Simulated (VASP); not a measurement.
Computed with PBE GGA, VASP's PBE PAW potentials (set 64) (plane waves; VASP).

Input for VASP

INCAR:
```
SYSTEM  =  Mn3Sn
PREC  =  Accurate; ENCUT  =  400; LREAL  =  .FALSE.
LASPH  =  .TRUE.
EDIFF  =  1E-6; NELM  =  100; ALGO  =  Normal
LMAXMIX  =  4
ISMEAR  =  0; SIGMA  =  0.05
GGA  =  PE
ISPIN  =  2
ISIF  =  2
LWAVE  =  .FALSE.; LCHARG  =  .FALSE.; LORBIT  =  11
```

**KPOINTS**
```
K-points
0
G
  8 8 8
0 0 0
```

### POSCAR
```
Mn3Sn
1
    5.5723417847     0.0000000000     0.0000000000
   -2.7861708923     4.8257898863     0.0000000000
   -0.0000000000    -0.0000000000     4.4604712729
Mn Sn
6 2
Direct
  0.8390801250   0.6781602500   0.7500000000
  0.1609198750   0.3218397500   0.2500000000
  0.1609198750   0.8390801250   0.2500000000
  0.8390801250   0.1609198750   0.7500000000
  0.3218397500   0.1609198750   0.7500000000
  0.6781602500   0.8390801250   0.2500000000
  0.6666670000   0.3333330000   0.2500000000
  0.3333330000   0.6666670000   0.7500000000
```

POTCAR, in this order: Mn_pv Sn_d (PBE.64 set). Program: vasp_std. The INCAR's line for the spin-polarised start is left out here.

Output of the run:

OSZICAR:
```
...
DAV:  12    -0.600355639638E+02    0.19083E-01   -0.19287E-02 15744   0.686E-01    0.638E-01
DAV:  13    -0.600314298365E+02    0.41341E-02   -0.89871E-03 17016   0.436E-01    0.582E-01
DAV:  14    -0.600287374385E+02    0.26924E-02   -0.22690E-03 17400   0.208E-01    0.767E-01
DAV:  15    -0.600333418694E+02   -0.46044E-02   -0.15566E-03 14864   0.231E-01    0.572E-01
DAV:  16    -0.600405352770E+02   -0.71934E-02   -0.13409E-02 16152   0.596E-01    0.525E-01
DAV:  17    -0.600484617771E+02   -0.79265E-02   -0.60258E-03 17352   0.344E-01    0.865E-01
DAV:  18    -0.600615387612E+02   -0.13077E-01   -0.61498E-03 16472   0.345E-01    0.119E+00
DAV:  19    -0.600532579882E+02    0.82808E-02   -0.23410E-03 14632   0.294E-01    0.104E+00
DAV:  20    -0.600533831850E+02   -0.12520E-03   -0.63312E-05 17024   0.390E-02    0.103E+00
DAV:  21    -0.600535787469E+02   -0.19556E-03   -0.15482E-06 10424   0.717E-03    0.103E+00
DAV:  22    -0.600554813537E+02   -0.19026E-02   -0.15644E-04 16344   0.642E-02    0.106E+00
DAV:  23    -0.600496806181E+02    0.58007E-02   -0.11504E-03 15736   0.169E-01    0.930E-01
DAV:  24    -0.600500788090E+02   -0.39819E-03   -0.67254E-05 15712   0.412E-02    0.926E-01
DAV:  25    -0.600486795207E+02    0.13993E-02   -0.89596E-05 16736   0.475E-02    0.885E-01
DAV:  26    -0.600391378272E+02    0.95417E-02   -0.54059E-03 16256   0.368E-01    0.590E-01
DAV:  27    -0.600297794178E+02    0.93584E-02   -0.14291E-02 16256   0.557E-01    0.628E-01
DAV:  28    -0.600263901830E+02    0.33892E-02   -0.34122E-03 17304   0.247E-01    0.857E-01
DAV:  29    -0.600304996287E+02   -0.41094E-02   -0.10898E-03 14624   0.191E-01    0.706E-01
DAV:  30    -0.600325316781E+02   -0.20320E-02   -0.49385E-04 16640   0.103E-01    0.607E-01
DAV:  31    -0.600379105422E+02   -0.53789E-02   -0.55163E-03 16272   0.372E-01    0.424E-01
DAV:  32    -0.600404633301E+02   -0.25528E-02   -0.17715E-03 16928   0.177E-01    0.490E-01
DAV:  33    -0.600436657882E+02   -0.32025E-02   -0.11775E-03 16368   0.151E-01    0.646E-01
DAV:  34    -0.600490121639E+02   -0.53464E-02   -0.18973E-03 16392   0.196E-01    0.865E-01
DAV:  35    -0.600537730661E+02   -0.47609E-02   -0.11893E-03 17296   0.147E-01    0.101E+00
DAV:  36    -0.600542626782E+02   -0.48961E-03   -0.13117E-04 15984   0.562E-02    0.103E+00
DAV:  37    -0.600530677924E+02    0.11949E-02   -0.36727E-05 14272   0.330E-02    0.101E+00
DAV:  38    -0.600513257547E+02    0.17420E-02   -0.10809E-04 16216   0.488E-02    0.964E-01
DAV:  39    -0.600444181023E+02    0.69077E-02   -0.20759E-03 16176   0.219E-01    0.760E-01
DAV:  40    -0.600408065553E+02    0.36115E-02   -0.16264E-03 16736   0.180E-01    0.599E-01
DAV:  41    -0.600381336269E+02    0.26729E-02   -0.13681E-03 16376   0.166E-01    0.476E-01
DAV:  42    -0.600362750048E+02    0.18586E-02   -0.11831E-03 16728   0.155E-01    0.433E-01
DAV:  43    -0.600338439155E+02    0.24311E-02   -0.15397E-03 16256   0.183E-01    0.509E-01
DAV:  44    -0.600324145968E+02    0.14293E-02   -0.54715E-04 17496   0.101E-01    0.600E-01
DAV:  45    -0.600324295844E+02   -0.14988E-04   -0.38690E-05 14264   0.297E-02    0.609E-01
DAV:  46    -0.600325150935E+02   -0.85509E-04   -0.80648E-07  8752   0.567E-03    0.606E-01
DAV:  47    -0.600308561734E+02    0.16589E-02   -0.22966E-04 16160   0.803E-02    0.692E-01
DAV:  48    -0.600310439591E+02   -0.18779E-03   -0.13562E-05 13888   0.215E-02    0.686E-01
DAV:  49    -0.600312978531E+02   -0.25389E-03   -0.43494E-06 10976   0.109E-02    0.673E-01
DAV:  50    -0.600322256833E+02   -0.92783E-03   -0.78109E-05 16136   0.445E-02    0.623E-01
DAV:  51    -0.600349567997E+02   -0.27311E-02   -0.99044E-04 16208   0.161E-01    0.470E-01
DAV:  52    -0.600360329125E+02   -0.10761E-02   -0.37635E-04 16688   0.851E-02    0.408E-01
DAV:  53    -0.600370122866E+02   -0.97937E-03   -0.29088E-04 16360   0.776E-02    0.363E-01
DAV:  54    -0.600378073030E+02   -0.79502E-03   -0.23463E-04 16656   0.678E-02    0.347E-01
DAV:  55    -0.600384838924E+02   -0.67659E-03   -0.15038E-04 16464   0.547E-02    0.357E-01
DAV:  56    -0.600391680869E+02   -0.68419E-03   -0.13171E-04 16384   0.516E-02    0.384E-01
DAV:  57    -0.600393438554E+02   -0.17577E-03   -0.26236E-05 15272   0.222E-02    0.396E-01
DAV:  58    -0.600393208960E+02    0.22959E-04   -0.13468E-06 10480   0.675E-03    0.397E-01
DAV:  59    -0.600393050436E+02    0.15852E-04   -0.12972E-07  7280   0.273E-03    0.397E-01
DAV:  60    -0.600392747638E+02    0.30280E-04   -0.20353E-07  7224   0.296E-03    0.396E-01
DAV:  61    -0.600414795274E+02   -0.22048E-02   -0.85115E-04 16064   0.148E-01    0.498E-01
DAV:  62    -0.600412332576E+02    0.24627E-03   -0.58157E-05 14568   0.445E-02    0.496E-01
DAV:  63    -0.600411758037E+02    0.57454E-04   -0.13216E-06 10568   0.749E-03    0.497E-01
DAV:  64    -0.600412166917E+02   -0.40888E-04   -0.62310E-07  7448   0.479E-03    0.499E-01
DAV:  65    -0.600410032289E+02    0.21346E-03   -0.46700E-06 10536   0.121E-02    0.489E-01
DAV:  66    -0.600452613637E+02   -0.42581E-02   -0.16899E-03 16160   0.215E-01    0.698E-01
DAV:  67    -0.600465400000E+02   -0.12786E-02   -0.31244E-04 16784   0.797E-02    0.759E-01
DAV:  68    -0.600472381344E+02   -0.69813E-03   -0.51628E-05 16304   0.320E-02    0.793E-01
DAV:  69    -0.600453712978E+02    0.18668E-02   -0.16491E-04 15096   0.692E-02    0.733E-01
DAV:  70    -0.600432677316E+02    0.21036E-02   -0.33297E-04 16456   0.852E-02    0.643E-01
DAV:  71    -0.600406246719E+02    0.26431E-02   -0.73171E-04 16304   0.124E-01    0.509E-01
DAV:  72    -0.600396393711E+02    0.98530E-03   -0.33368E-04 17712   0.786E-02    0.433E-01
DAV:  73    -0.600379863903E+02    0.16530E-02   -0.62023E-04 16368   0.116E-01    0.355E-01
DAV:  74    -0.600370041383E+02    0.98225E-03   -0.46129E-04 17000   0.958E-02    0.332E-01
DAV:  75    -0.600363974598E+02    0.60668E-03   -0.19978E-04 17328   0.614E-02    0.337E-01
DAV:  76    -0.600356882615E+02    0.70920E-03   -0.14890E-04 16392   0.562E-02    0.365E-01
DAV:  77    -0.600357896508E+02   -0.10139E-03   -0.16753E-05 13632   0.237E-02    0.365E-01
DAV:  78    -0.600358804468E+02   -0.90796E-04   -0.12211E-06  8848   0.666E-03    0.362E-01
DAV:  79    -0.600362832745E+02   -0.40283E-03   -0.35033E-05 15768   0.305E-02    0.347E-01
DAV:  80    -0.600367531579E+02   -0.46988E-03   -0.62288E-05 16264   0.379E-02    0.333E-01
DAV:  81    -0.600361884124E+02    0.56475E-03   -0.11314E-04 15904   0.641E-02    0.338E-01
DAV:  82    -0.600359999825E+02    0.18843E-03   -0.22733E-05 15544   0.236E-02    0.348E-01
DAV:  83    -0.600360305508E+02   -0.30568E-04   -0.12143E-06  9288   0.669E-03    0.347E-01
DAV:  84    -0.600362209538E+02   -0.19040E-03   -0.75683E-06 12624   0.156E-02    0.340E-01
DAV:  85    -0.600361770712E+02    0.43883E-04   -0.72563E-07  7360   0.550E-03    0.340E-01
DAV:  86    -0.600355961019E+02    0.58097E-03   -0.67105E-05 15944   0.430E-02    0.365E-01
DAV:  87    -0.600354592468E+02    0.13686E-03   -0.12019E-05 14496   0.151E-02    0.372E-01
DAV:  88    -0.600357378173E+02   -0.27857E-03   -0.14014E-05 13496   0.217E-02    0.361E-01
DAV:  89    -0.600362586214E+02   -0.52080E-03   -0.62070E-05 16360   0.406E-02    0.342E-01
DAV:  90    -0.600371877208E+02   -0.92910E-03   -0.23563E-04 16160   0.771E-02    0.321E-01
DAV:  91    -0.600379603493E+02   -0.77263E-03   -0.21067E-04 17576   0.663E-02    0.328E-01
DAV:  92    -0.600373177810E+02    0.64257E-03   -0.10874E-04 14888   0.642E-02    0.323E-01
DAV:  93    -0.600370976687E+02    0.22011E-03   -0.24291E-05 16216   0.223E-02    0.323E-01
DAV:  94    -0.600367163174E+02    0.38135E-03   -0.40101E-05 16432   0.307E-02    0.328E-01
DAV:  95    -0.600356491457E+02    0.10672E-02   -0.25621E-04 16160   0.807E-02    0.362E-01
DAV:  96    -0.600347276057E+02    0.92154E-03   -0.20745E-04 16840   0.668E-02    0.411E-01
DAV:  97    -0.600346006473E+02    0.12696E-03   -0.24446E-05 15112   0.217E-02    0.423E-01
DAV:  98    -0.600349288344E+02   -0.32819E-03   -0.14861E-05 13344   0.214E-02    0.408E-01
DAV:  99    -0.600348437831E+02    0.85051E-04   -0.14449E-06  8760   0.829E-03    0.411E-01
DAV: 100    -0.600355095818E+02   -0.66580E-03   -0.70536E-05 16000   0.456E-02
   1 F= -.60035510E+02 E0= -.60029337E+02  d E =-.123459E-01  mag=    13.8480
```

### OUTCAR
```
------------------------ aborting loop EDIFF was not reached (unconverged)  ----------------------------
  FORCE on cell =-STRESS in cart. coord.  units (eV):
  Direction    XX          YY          ZZ          XY          YZ          ZX
  --------------------------------------------------------------------------------------
  Total       -5.5715202     -5.5715210     -6.1980222     -0.0000000      0.0000000     -0.0000000
  in kB      -74.4213242    -74.4213347    -82.7897956     -0.0000000      0.0000000     -0.0000000
  external PRESSURE =     -77.2108182 kB  Pullay stress =       0.0000000 kB
  volume of cell :      119.95
      direct lattice vectors                 reciprocal lattice vectors
     5.572341785  0.000000000  0.000000000     0.179457765  0.103609981  0.000000000
    -2.786170892  4.825789886  0.000000000     0.000000000  0.207219963  0.000000000
     0.000000000  0.000000000  4.460471273     0.000000000  0.000000000  0.224191557
 POSITION                                       TOTAL-FORCE (eV/Angst)
 -----------------------------------------------------------------------------------
      2.78617      3.27266      3.34535         0.000000      0.673539      0.000000
      0.00000      1.55313      1.11512        -0.000000     -0.673539      0.000000
     -1.44112      4.04922      1.11512        -0.583302      0.336770      0.000000
      4.22729      0.77657      3.34535         0.583302     -0.336770      0.000000
      1.34505      0.77657      3.34535        -0.583302     -0.336770      0.000000
      1.44112      4.04922      1.11512         0.583302      0.336770      0.000000
      2.78617      1.60860      1.11512        -0.000000      0.000000      0.000000
     -0.00000      3.21719      3.34535         0.000000     -0.000000      0.000000
 -----------------------------------------------------------------------------------
    total drift:                               -0.005283      0.003050     -0.001451
  FREE ENERGIE OF THE ION-ELECTRON SYSTEM (eV)
  ---------------------------------------------------
  free  energy   TOTEN  =       -60.0355095818 eV

  energy  without entropy=      -60.0231637258  energy(sigma->0) =      -60.02933665

 total charge

# of ion       s       p       d       tot
------------------------------------------
    1        0.306   6.247   5.082  11.635
    2        0.306   6.247   5.082  11.635
    3        0.306   6.247   5.082  11.635
    4        0.306   6.247   5.082  11.635
    5        0.306   6.247   5.082  11.635
    6        0.306   6.247   5.082  11.635
    7        1.086   1.341  10.063  12.490
    8        1.086   1.341  10.063  12.490
--------------------------------------------------
tot          4.008  40.166  50.619  94.793

 magnetization (x)

# of ion       s       p       d       tot
------------------------------------------
    1        0.003   0.008   2.295   2.305
    2        0.003   0.008   2.295   2.305
    3        0.003   0.008   2.295   2.305
    4        0.003   0.008   2.295   2.305
    5        0.003   0.008   2.295   2.305
    6        0.003   0.008   2.295   2.305
    7       -0.025  -0.148   0.020  -0.152
    8       -0.025  -0.148   0.020  -0.152
--------------------------------------------------
tot         -0.032  -0.250  13.808  13.526
```
(Selected blocks of OUTCAR.)

File stdout:
```
...
DAV:  81    -0.600361884124E+02    0.56475E-03   -0.11314E-04 15904   0.641E-02    0.338E-01
DAV:  82    -0.600359999825E+02    0.18843E-03   -0.22733E-05 15544   0.236E-02    0.348E-01
DAV:  83    -0.600360305508E+02   -0.30568E-04   -0.12143E-06  9288   0.669E-03    0.347E-01
DAV:  84    -0.600362209538E+02   -0.19040E-03   -0.75683E-06 12624   0.156E-02    0.340E-01
DAV:  85    -0.600361770712E+02    0.43883E-04   -0.72563E-07  7360   0.550E-03    0.340E-01
DAV:  86    -0.600355961019E+02    0.58097E-03   -0.67105E-05 15944   0.430E-02    0.365E-01
DAV:  87    -0.600354592468E+02    0.13686E-03   -0.12019E-05 14496   0.151E-02    0.372E-01
DAV:  88    -0.600357378173E+02   -0.27857E-03   -0.14014E-05 13496   0.217E-02    0.361E-01
DAV:  89    -0.600362586214E+02   -0.52080E-03   -0.62070E-05 16360   0.406E-02    0.342E-01
DAV:  90    -0.600371877208E+02   -0.92910E-03   -0.23563E-04 16160   0.771E-02    0.321E-01
DAV:  91    -0.600379603493E+02   -0.77263E-03   -0.21067E-04 17576   0.663E-02    0.328E-01
DAV:  92    -0.600373177810E+02    0.64257E-03   -0.10874E-04 14888   0.642E-02    0.323E-01
DAV:  93    -0.600370976687E+02    0.22011E-03   -0.24291E-05 16216   0.223E-02    0.323E-01
DAV:  94    -0.600367163174E+02    0.38135E-03   -0.40101E-05 16432   0.307E-02    0.328E-01
DAV:  95    -0.600356491457E+02    0.10672E-02   -0.25621E-04 16160   0.807E-02    0.362E-01
DAV:  96    -0.600347276057E+02    0.92154E-03   -0.20745E-04 16840   0.668E-02    0.411E-01
DAV:  97    -0.600346006473E+02    0.12696E-03   -0.24446E-05 15112   0.217E-02    0.423E-01
DAV:  98    -0.600349288344E+02   -0.32819E-03   -0.14861E-05 13344   0.214E-02    0.408E-01
DAV:  99    -0.600348437831E+02    0.85051E-04   -0.14449E-06  8760   0.829E-03    0.411E-01
DAV: 100    -0.600355095818E+02   -0.66580E-03   -0.70536E-05 16000   0.456E-02

 -----------------------------------------------------------------------------
|                                                                             |
|           W    W    AA    RRRRR   N    N  II  N    N   GGGG   !!!           |
|           W    W   A  A   R    R  NN   N  II  NN   N  G    G  !!!           |
|           W    W  A    A  R    R  N N  N  II  N N  N  G       !!!           |
|           W WW W  AAAAAA  RRRRR   N  N N  II  N  N N  G  GGG   !            |
|           WW  WW  A    A  R   R   N   NN  II  N   NN  G    G                |
|           W    W  A    A  R    R  N    N  II  N    N   GGGG   !!!           |
|                                                                             |
|     The electronic self-consistency was not achieved in the given           |
|     number of steps (NELM). The forces and other quantities evaluated       |
|     might not be reliable so examine the results carefully. If you find     |
|     spurious results, we suggest increasing NELM, if you were close to      |
|     convergence or switching to a different ALGO or adjusting the           |
|     density mixing parameters otherwise.                                    |
|                                                                             |
 -----------------------------------------------------------------------------

   1 F= -.60035510E+02 E0= -.60029337E+02  d E =-.123459E-01  mag=    13.8480
```

Convergence was not reached.

The run has a spin-polarised start. Other spin orders were not tried in this run. Real Mn3Sn is a non-collinear antiferromagnet, which a collinear run like this one can't describe.

The structure comes from a computed database's Mn3Sn entry (P6_3/mmc); how it stands against other phases isn't given here. Its cell and positions were changed from that entry's before this run, but they aren't relaxed for the spin state shown here: forces of up to 0.67 eV/Å and a pressure of about -77 kB remain.
